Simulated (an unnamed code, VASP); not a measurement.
**NbPb3: VASP beside the unnamed code**

```xyz
4
Lattice="4.7123 0.0000 0.0000 0.0000 4.7123 0.0000 0.0000 0.0000 4.7123" Properties=species:S:1:pos:R:3 pbc="T T T"
Pb    0.0000    2.3561    2.3561
Pb    2.3561    0.0000    2.3561
Pb    2.3561    2.3561    0.0000
Nb    0.0000    0.0000    0.0000
```

Alike in both runs: task single point; functional r2SCAN; k mesh 7 × 7 × 7; occupations gaussian, width 0.0179 eV; no spin polarisation.

|  | VASP | unnamed code |
| --- | --- | --- |
| version | VASP 6.6.1 | unnamed code |
| potentials or method | VASP PAW PBE potentials, release 64 (Pb_d, Nb_sv) | PAW plane waves |
| plane-wave cutoff (eV) | 520 | 500 |
| valence electrons in the cell | 55 | 55 |

|  | VASP | unnamed code | unnamed code less VASP |
| --- | --- | --- | --- |
| pressure (GPa) | -1.2 | -1.3 | -0.07 |

Caveats: the PAW data sets were made with another functional, which shifts forces and pressure a little (VASP). Spin-orbit coupling is left out, which matters for the levels of Pb.
